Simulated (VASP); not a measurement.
# CdH2 (Fm-3m) in VASP: a series of runs

CdH2 is run at these levels: LDA; tasks: single point, relaxation of cell and atoms.

Program: VASP 6.6.1. These are calculated values, not measurements. Logs are shortened: lines on timing, memory, paths and dates and some standing lists are left out, and cuts for length are marked.

## (1) The cell of the first run

The structure is cubic, space group Fm-3m (No. 225). Conventional cell: a = 4.959 Å, b = 4.959 Å, c = 4.959 Å, α = 90.00°, β = 90.00°, γ = 90.00°. Cd (site symmetry m-3m) has 8 H at 2.15 Å within 2.8 Å. Within 2.8 Å of H (site symmetry -43m) lie 4 Cd at 2.15 Å and 6 H at 2.48 Å.

## (2) Single point, LDA

Contents of INCAR:

```
SYSTEM = CdH2
PREC = Accurate ; ENCUT = 520
EDIFF = 1E-6 ; ISMEAR = 0
SIGMA = 0.1 ; LREAL = .FALSE.
LASPH = .TRUE. ; NELM = 60
ALGO = Normal ; ISIF = 2
LWAVE = .FALSE. ; LCHARG = .TRUE.
GGA = CA ; LELF = .TRUE.
LVHAR = .TRUE. ; NBANDS = 14
```

Contents of KPOINTS:

```
regular mesh
0
G
  6 6 6
  0 0 0
```

Contents of POSCAR:

```
CdH2
1.0
   -2.4797068773      0.0000000000      2.4797068773
    0.0000000000      2.4797068773      2.4797068773
   -2.4797068773      2.4797068773      0.0000000000
Cd H
1 2
Direct
    0.0000000000      0.0000000000      0.0000000000
    0.7500000000      0.7500000000      0.7500000000
    0.2500000000      0.2500000000      0.2500000000
```

Potentials or basis: VASP PAW LDA potentials, release 64 (Cd, H).

Started as:

```console
$ cat potpaw_LDA.64/Cd/POTCAR potpaw_LDA.64/H/POTCAR > POTCAR
$ mpirun -np 1 vasp_std > vasp.out
```

OUTCAR:

```text
SYSTEM = CdH2
   PREC = Accurate
   ENCUT = 520
   EDIFF = 1E-6
   ISMEAR = 0
   LREAL = .FALSE.
   LASPH = .TRUE.
   NELM = 60
   ISIF = 2
   GGA = CA

 ion  position               nearest neighbor table
   1  0.000  0.000  0.000-   2 2.15   2 2.15   2 2.15   2 2.15   3 2.15   3 2.15   3 2.15   3 2.15

   2  0.750  0.750  0.750-   1 2.15   1 2.15   1 2.15   1 2.15
   3  0.250  0.250  0.250-   1 2.15   1 2.15   1 2.15   1 2.15

  LATTYP: Found a face centered cubic cell.
 ALAT       =     4.9594137546

  Lattice vectors:

 A1 = (  -2.4797068773,   0.0000000000,   2.4797068773)
 A2 = (   0.0000000000,   2.4797068773,   2.4797068773)
 A3 = (  -2.4797068773,   2.4797068773,   0.0000000000)

Analysis of symmetry for initial positions (statically):
=====================================================================
 Subroutine PRICEL returns:
 Original cell was already a primitive cell.

 Routine SETGRP: Setting up the symmetry group for a
 face centered cubic supercell.

 Subroutine GETGRP returns: Found 48 space group operations
 (whereof 48 operations were pure point group operations)
 out of a pool of 48 trial point group operations.

The static configuration has the point symmetry O_h .

Analysis of symmetry for dynamics (positions and initial velocities):
=====================================================================
 Subroutine PRICEL returns:
 Original cell was already a primitive cell.

 Routine SETGRP: Setting up the symmetry group for a
 face centered cubic supercell.

 Subroutine GETGRP returns: Found 48 space group operations
 (whereof 48 operations were pure point group operations)
 out of a pool of 48 trial point group operations.

The dynamic configuration has the point symmetry O_h .

 Subroutine INISYM returns: Found 48 space group operations
 (whereof 48 operations are pure point group operations),
 and found     1 'primitive' translations

----------------------------------------------------------------------------------------

                                     Primitive cell

  volume of cell :      30.4952

  direct lattice vectors                    reciprocal lattice vectors
    -2.479706877  0.000000000  2.479706877    -0.201636736 -0.201636736  0.201636736
     0.000000000  2.479706877  2.479706877     0.201636736  0.201636736  0.201636736
    -2.479706877  2.479706877  0.000000000    -0.201636736  0.201636736 -0.201636736

  length of vectors
     3.506835097  3.506835097  3.506835097     0.349245071  0.349245071  0.349245071

  position of ions in fractional coordinates (direct lattice)
     0.000000000  0.000000000  0.000000000
     0.750000000  0.750000000  0.750000000
     0.250000000  0.250000000  0.250000000

  ion indices of the primitive-cell ions
   primitive index   ion index
                 1           1
                 2           2
                 3           3

----------------------------------------------------------------------------------------

 KPOINTS: regular mesh

Automatic generation of k-mesh.
 Grid dimensions read from file:
 generate k-points for:    6    6    6

 Generating k-lattice:

  Cartesian coordinates                     Fractional coordinates (reciprocal lattice)
    -0.033606123 -0.033606123  0.033606123     0.166666667  0.000000000  0.000000000
     0.033606123  0.033606123  0.033606123     0.000000000  0.166666667  0.000000000
    -0.033606123  0.033606123 -0.033606123     0.000000000  0.000000000  0.166666667

  Length of vectors
     0.058207512  0.058207512  0.058207512

  Shift w.r.t. Gamma in fractional coordinates (k-lattice)
     0.000000000  0.000000000  0.000000000

 Subroutine IBZKPT returns following result:
 ===========================================

 Found     16 irreducible k-points:

 Following reciprocal coordinates:
            Coordinates               Weight
  0.000000  0.000000  0.000000      1.000000
  0.166667  0.000000  0.000000      8.000000
  0.333333  0.000000  0.000000      8.000000
  0.500000  0.000000  0.000000      4.000000
  0.166667  0.166667  0.000000      6.000000
  0.333333  0.166667  0.000000     24.000000
[... 8 lines left out ...]
 -0.333333  0.333333  0.166667     24.000000
 -0.333333  0.500000  0.166667     12.000000
   k-points           NKPTS =     16   k-points in BZ     NKDIM =     16   number of bands    NBANDS=     14
   number of dos      NEDOS =    301   number of ions     NIONS =      3
   total plane-waves  NPLWV =  21952
   dimension x,y,z NGX =    28 NGY =   28 NGZ =   28
   dimension x,y,z NGXF=    56 NGYF=   56 NGZF=   56
   ions per type =               1   2
   NGX,Y,Z   is equivalent  to a cutoff of  13.27, 13.27, 13.27 a.u.
   NGXF,Y,Z  is equivalent  to a cutoff of  26.55, 26.55, 26.55 a.u.
 SYSTEM =  CdH2
   PREC   = accura    normal or accurate (medium, high low for compatibility)
   ISTART =      0    job   : 0-new  1-cont  2-samecut
   ICHARG =      2    charge: 1-file 2-atom 10-const
   ISPIN  =      1    spin polarized calculation?
   LNONCOLLINEAR =      F non collinear calculations
   LSORBIT =      F    spin-orbit coupling
   LASPH  =      T    aspherical Exc in radial PAW
   ENCUT  =  520.0 eV  38.22 Ry    6.18 a.u.   6.52  6.52  6.52*2*pi/ulx,y,z
   NELM   =     60;   NELMIN=  2; NELMDL= -5     # of ELM steps
   EDIFF  = 0.1E-05   stopping-criterion for ELM
   LREAL  =      F    real-space projection
   EDIFFG = 0.1E-04   stopping-criterion for IOM
   NSW    =      0    number of steps for IOM
   IBRION =     -1    ionic relax: 0-MD 1-quasi-New 2-CG
   NFREE  =      0    steps in history (QN), initial steepest desc. (CG)
   ISIF   =      2    stress and relaxation
   ISYM   =      2    0-nonsym 1-usesym 2-fastsym
   POTIM  = 0.5000    time-step for ionic-motion
   TEBEG  =    0.0;   TEEND  =   0.0 temperature during run
   PSTRESS=    0.0 pullay stress
   NELECT =      14.0000    total number of electrons
   NUPDOWN=      -1.0000    fix difference up-down
   EMIN   =  10.00;   EMAX   =-10.00  energy-range for DOS
   EFERMI =   0.00;   METHOD = LEGACY
   ISMEAR =     0;   SIGMA  =   0.10  broadening in eV -4-tet -1-fermi 0-gaus
   EFERMI_NEDOS =   21; number of points for ismear=-14 and -15
   IALGO  =     38    algorithm
   IMIX   =      4    mixing-type and parameters
     AMIX     =   0.40;   BMIX     =  1.00
     AMIX_MAG =   1.60;   BMIX_MAG =  1.00
  volume/ion in A,a.u.               =      10.17        68.60
  Fermi-wavevector in a.u.,A,eV,Ry     =   1.262914  2.386562 21.700642  1.594952
  Thomas-Fermi vector in A             =   2.396298
   LORBIT       =      0    0 simple, 1 ext, 2 COOP (PROOUT), +10 PAW based schemes
   GGA     = CA    functional components
   LHFCALC =     F    Hartree Fock is set to
   AEXX    =    0.0000 exact exchange contribution
   IVDW    =     0    specifies the selected vdW correction
   LEPSILON=     F    determine dielectric tensor
   LRPA    =     F    only Hartree local field effects (RPA)
 non-spin polarized calculation
 Gauss-broadening in eV      SIGMA  =   0.10
  energy-cutoff  :      520.00
  volume of cell :       30.50
 maximum number of plane-waves:       869
 NGX is ok and might be reduce to    28
   NGX = 13   NGY = 13   NGZ = 13

 number of electron      14.0000001 magnetization

 Free energy of the ion-electron system (eV)
  ---------------------------------------------------
  ext. energy  EPLUGINS =         0.00000000
  ---------------------------------------------------
  free energy    TOTEN  =        -6.94069222 eV

  energy without entropy =       -6.93405326  energy(sigma->0) =       -6.93737274

 E-fermi :   2.0450     XC(G=0): -10.7093

 val. band max:        1.5576325741   @ k =  -0.1667   0.1667   0.0000
 cond. band min:       2.0494757648   @ k =  -0.3333   0.3333   0.0000
 fundamental gap:      0.4918431907
 Fermi energy:         2.0450032015

 k-point     1 :       0.0000    0.0000    0.0000
  band No.  band energies     occupation
      1      -8.3943      2.00000
      2      -7.0839      2.00000
      3      -7.0839      2.00000
      4      -7.0839      2.00000
      5      -6.7556      2.00000
      6      -6.7556      2.00000
      7       2.2967      0.00037
      8      12.5143      0.00000
      9      12.5143      0.00000
     10      12.5143      0.00000
     11      12.9614      0.00000
     12      14.3396      0.00000
     13      14.3396      0.00000
     14      14.3396      0.00000

 k-point     2 :       0.1667    0.0000    0.0000
  band No.  band energies     occupation
      1      -7.9485      2.00000
      2      -7.1399      2.00000
      3      -7.0292      2.00000
      4      -7.0292      2.00000
      5      -6.7572      2.00000
      6      -6.7572      2.00000
      7       2.0958      0.47230
      8       8.7950      0.00000
      9      11.2780      0.00000
     10      11.3757      0.00000
     11      11.3757      0.00000
     12      15.8338      0.00000
     13      15.8338      0.00000
     14      16.4652      0.00000

 k-point     3 :       0.3333    0.0000    0.0000
  band No.  band energies     occupation
      1      -7.8312      2.00000
      2      -7.0096      2.00000
      3      -7.0096      2.00000
      4      -6.6626      2.00000
      5      -6.6626      2.00000
      6      -5.9035      2.00000
      7       0.1046      2.00000
      8       7.1446      0.00000
      9       9.2079      0.00000
     10      10.2658      0.00000
     11      10.2658      0.00000
     12      14.2224      0.00000
     13      14.2224      0.00000
     14      18.9606      0.00000
[... 188 lines left out ...]
 k-point    15 :      -0.3333    0.3333    0.1667
  band No.  band energies     occupation
      1      -7.5679      2.00000
      2      -7.3304      2.00000
      3      -7.0066      2.00000
      4      -6.7656      2.00000
      5      -6.6042      2.00000
      6      -2.0651      2.00000
      7      -1.9875      2.00000
      8       2.6400      0.00000
      9       4.8873      0.00000
     10      10.4486      0.00000
     11      11.2251      0.00000
     12      16.3345      0.00000
     13      17.7412      0.00000
     14      19.8732      0.00000

 k-point    16 :      -0.3333    0.5000    0.1667
  band No.  band energies     occupation
      1      -7.7163      2.00000
      2      -7.1346      2.00000
      3      -7.0951      2.00000
      4      -6.6646      2.00000
      5      -6.5549      2.00000
      6      -2.5776      2.00000
      7      -0.0363      2.00000
      8       1.0988      2.00000
      9       4.2412      0.00000
     10       8.9051      0.00000
     11      13.0677      0.00000
     12      13.9024      0.00000
     13      19.5372      0.00000
     14      21.6304      0.00000

------------------------ aborting loop because EDIFF is reached ----------------------------------------

  FORCE on cell =-STRESS in cart. coord.  units (eV):
  Direction    XX          YY          ZZ          XY          YZ          ZX
  --------------------------------------------------------------------------------------
  -------------------------------------------------------------------------------------
  Total        0.0445594      0.0445594      0.0445594      0.0000000      0.0000000      0.0000000
  in kB        2.3410925      2.3410925      2.3410925      0.0000000      0.0000000      0.0000000
  external PRESSURE =       2.3410925 kB  Pullay stress =       0.0000000 kB

 VOLUME and BASIS-vectors are now :
 -----------------------------------------------------------------------------
  energy-cutoff  :      520.00
  volume of cell :       30.50
      direct lattice vectors                 reciprocal lattice vectors
    -2.479706877  0.000000000  2.479706877    -0.201636736 -0.201636736  0.201636736
     0.000000000  2.479706877  2.479706877     0.201636736  0.201636736  0.201636736
    -2.479706877  2.479706877  0.000000000    -0.201636736  0.201636736 -0.201636736

 POSITION                                       TOTAL-FORCE (eV/Angst)
 -----------------------------------------------------------------------------------
      0.00000      0.00000      0.00000         0.000000     -0.000000     -0.000000
     -3.71956      3.71956      3.71956        -0.000000      0.000000      0.000000
     -1.23985      1.23985      1.23985         0.000000      0.000000     -0.000000
 -----------------------------------------------------------------------------------
    total drift:                                0.000000     -0.000000      0.000000

  FREE ENERGIE OF THE ION-ELECTRON SYSTEM (eV)
  ---------------------------------------------------
  free  energy   TOTEN  =        -6.9406922168 eV

  energy  without entropy=       -6.9340532591  energy(sigma->0) =       -6.93737274
```

It took 9 s on 1 thread of Intel Xeon Platinum 8259CL at 2.50GHz (Skylake/Cascade Lake), shared host; peak memory 0.14 GiB.

What came out:

| Property | Result |
| --- | --- |
| Free energy | -6.9407 eV |
| Pressure | 0.2 GPa |
| Band gap on the k mesh | zero (band 7 reaches 2.30 eV, above the bottom of band 8 at 1.10 eV) |

Caveat: the k points lie up to 0.37 Å⁻¹ apart.

## (3) Single point, LDA

This run uses another cell than the first one, of 13.69 Å³/atom, 1.347 times its volume.

Contents of INCAR:

```
SYSTEM = CdH2
PREC = Accurate ; ENCUT = 520
EDIFF = 1E-6 ; ISMEAR = 0
SIGMA = 0.1 ; LREAL = .FALSE.
LASPH = .TRUE. ; NELM = 100
ALGO = Normal ; ISIF = 2
LWAVE = .FALSE. ; LCHARG = .FALSE.
NBANDS = 14
```

Contents of KPOINTS:

```
Automatic mesh
0
G
  6 6 6
  0 0 0
```

Contents of POSCAR:

```
CdH2
1.0
   -2.7385455300      0.0000000000      2.7385455300
    0.0000000000      2.7385455300      2.7385455300
   -2.7385455300      2.7385455300      0.0000000000
Cd H
1 2
Direct
    0.0000000000      0.0000000000      0.0000000000
    0.7500000000      0.7500000000      0.7500000000
    0.2500000000      0.2500000000      0.2500000000
```

Potentials or basis: VASP PAW LDA potentials, release 64 (Cd, H).

Started as:

```console
$ cat potpaw_LDA.64/Cd/POTCAR potpaw_LDA.64/H/POTCAR > POTCAR
$ mpirun -np 1 vasp_std > vasp.out
```

Wall time 14 s (1 thread of Intel Xeon Platinum 8259CL at 2.50GHz (Skylake/Cascade Lake), shared host); peak memory 0.14 GiB.

It converged, with:

- Free energy: -6.4570 eV
- Pressure: -11.6 GPa
- Band gap on the k mesh: zero (band 7 reaches 0.48 eV, above the bottom of band 8 at -1.00 eV)

Levels at points of the mesh, in eV from the Fermi level:
```tsv
k point	band 3	band 4	band 5	band 6	band 7	band 8	band 9	band 10	band 11	band 12
(0.00, 0.00, 0.00)	-8.35	-8.20	-8.20	-7.88	0.59	8.50	8.75	8.75	8.75	10.81
(0.50, 0.00, 0.00)	-8.32	-8.11	-8.11	-4.02	-3.93	4.07	5.77	6.82	6.82	10.36
(0.50, 0.50, 0.00)	-8.10	-8.10	-8.10	-4.11	-1.06	-0.04	3.84	3.84	6.94	12.18
```

## (4) Relaxation of cell and atoms, LDA

This run uses another cell than the first one, of 13.69 Å³/atom, 1.347 times its volume.

Contents of INCAR:

```
SYSTEM = CdH2
PREC     = Accurate       ! precision mode
ENCUT    = 600            ! plane-wave cutoff, eV
EDIFF    = 1E-7           ! SCF threshold, eV
ISMEAR   = 0              ! smearing method
SIGMA    = 0.1            ! smearing width, eV
LREAL    = .FALSE.        ! projectors in reciprocal space
LASPH    = .TRUE.         ! aspherical terms in the spheres
NELM     = 80             ! most SCF steps
ALGO     = Normal         ! electronic algorithm
ISIF     = 3              ! what is computed and relaxed
LWAVE    = .FALSE.        ! write WAVECAR
LCHARG   = .FALSE.        ! write CHGCAR
GGA      = CA             ! functional
IBRION   = 2              ! ionic algorithm
NSW      = 100            ! ionic steps
EDIFFG   = -0.05          ! ionic threshold
```

Contents of KPOINTS:

```
regular mesh
0
G
  6 6 6
  0 0 0
```

POSCAR is that of step 3.

Started as:

```console
$ cat potpaw_LDA.64/Cd/POTCAR potpaw_LDA.64/H/POTCAR > POTCAR
$ mpirun -np 1 vasp_std > vasp.out
```

Wall time 33 s (1 thread of Intel Xeon Platinum 8259CL at 2.50GHz (Skylake/Cascade Lake), shared host); peak memory 0.16 GiB.

It converged, with:

| Item | Value |
| --- | --- |
| Free energy | -6.9443 eV |
| Relaxed volume | 10.14 Å³/atom |
| Relaxed cell | a = 3.504 Å, b = 3.504 Å, c = 3.504 Å, α = 60.00°, β = 60.00°, γ = 60.00° |
| Space group after relaxing (to 0.05 Å) | Fm-3m (No. 225) |
| Energy gained by relaxing | 162.4 meV/atom |
| Ionic steps | 4 |
| Pressure after relaxing | 0.4 GPa |
| Band gap on the k mesh | zero (band 7 reaches 2.31 eV, above the bottom of band 8 at 1.12 eV) |

The path:
```csv
step,energy change (eV),largest force (eV/Å),pressure (GPa),volume (Å³)
1,0.0000,0.0000,-11.58,41.08
2,-0.3519,0.0000,-7.88,35.47
3,-0.4816,0.0000,-2.00,31.52
4,-0.4873,0.0000,0.45,30.43
```

Final structure:
```yaml
crystal:
  lattice:
    - [-2.47792, 0.00000, 2.47792]
    - [0.00000, 2.47792, 2.47792]
    - [-2.47792, 2.47792, 0.00000]
  atoms:
    - { symbol: Cd, position: [0.00000, 0.00000, 0.00000] }
    - { symbol: H, position: [0.75000, 0.75000, 0.75000] }
    - { symbol: H, position: [0.25000, 0.25000, 0.25000] }
```

Levels at points of the mesh, in eV from the Fermi level:
| k point | band 3 | band 4 | band 5 | band 6 | band 7 | band 8 | band 9 | band 10 | band 11 |
| --- | --- | --- | --- | --- | --- | --- | --- | --- | --- |
| (0.00, 0.00, 0.00) | -9.14 | -9.14 | -8.81 | -8.81 | 0.25 | 10.48 | 10.48 | 10.48 | 10.93 |
| (0.50, 0.00, 0.00) | -9.08 | -8.63 | -8.63 | -5.72 | -4.74 | 5.68 | 5.82 | 7.81 | 7.81 |
| (0.50, 0.50, 0.00) | -8.61 | -8.60 | -8.60 | -5.84 | -1.18 | 0.17 | 3.73 | 3.73 | 7.77 |

Caveat: the volume moved by over 15 % at a fixed basis, so the end points are rough.

## (5) Summary

```csv
task,cell,cutoff (eV),gap on the mesh (eV),pressure (GPa)
single point,"a = 3.507 Å, angles 60.0°, 3 atoms",520,none,0.2
single point,"a = 3.873 Å, angles 60.0°, 3 atoms",520,none,-11.6
relaxation of cell and atoms,"relaxed from a = 3.873 Å, angles 60.0°, 3 atoms",600,none,0.4
```

Alike in all rows: level LDA; potentials or basis VASP PAW LDA potentials, release 64 (Cd, H); no spin polarisation; k mesh 6 × 6 × 6; smearing gaussian 0.1 eV.

Caveats: some runs use coarse meshes; the volume moved by over 15 % at a fixed basis, so the end points are rough (some runs).

Total energies depend on the potentials used, so only differences within one code and one set of settings carry meaning.
